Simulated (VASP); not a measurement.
Consider the following.

```
CELL_PARAMETERS angstrom
      0.00000     3.32690     3.32690
      3.32690     0.00000     3.32690
      3.32690     3.32690     0.00000
ATOMIC_POSITIONS crystal
  Hg 0.00000 0.00000 0.00000
  Te 0.25000 0.25000 0.25000
```

Level of theory: PBE GGA, VASP's PBE PAW potentials (set 64) (plane waves; VASP). Settings: 480 eV cut-off, 10×10×10 Γ-centred mesh, first-order Methfessel-Paxton smearing of 0.10 eV, potentials Hg Te.

Energy and stress use the plane-wave basis of the starting cell.

The ions, cell shape and volume at an external pressure of 20.0 GPa are relaxed. What does this cell relax into?

```
CELL_PARAMETERS angstrom
      0.00000     3.02838     3.02838
      3.02838     0.00000     3.02838
      3.02838     3.02838     0.00000
ATOMIC_POSITIONS crystal
  Hg 0.00000 0.00000 0.00000
  Te 0.25000 0.25000 0.25000
```
Space group F-43m (216), at a tolerance of 0.03 Å.

How do energy and volume change from the first to the last step?

The energy (σ→0) changes by +424.3 meV/atom and the volume by -24.6 %, in 5 ionic steps.

The compound is HgTe in the zinc blende structure. This run relaxes it under an external pressure of 20 GPa, where zinc blende is hypothetical: real HgTe transforms to denser phases well below this pressure. Symmetry was kept, so distortions that lower it aren't found.
